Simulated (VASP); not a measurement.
A 71-atom supercell of ZnO (wurtzite) holds Ga on the Zn site with a neighbouring O vacancy in charge state -1. It is relaxed twice, with the total moment held at 0 and at 2 μB. Calculation: PBE GGA, VASP's PBE PAW potentials (set 64) (plane waves; VASP). Settings: PREC = Normal, LREAL = Auto, ISYM = 0, NELECT = 634.0, EDIFF = 1E-5, 400 eV cut-off, 1×1×1 Γ-centred mesh, Gaussian smearing of 0.050 eV, potentials Zn O Ga.

The cell is charged, with a uniform compensating background. The supercell is sampled at Γ alone, which is coarse: total energies, pressure and levels can be off, energies of defects by several tenths of an eV.

Which spin state lies lower, and by how much?

The state with 0 μB lies lower, by 1.25 eV.

The cell is a supercell with a defect, built from ZnO (wurtzite).
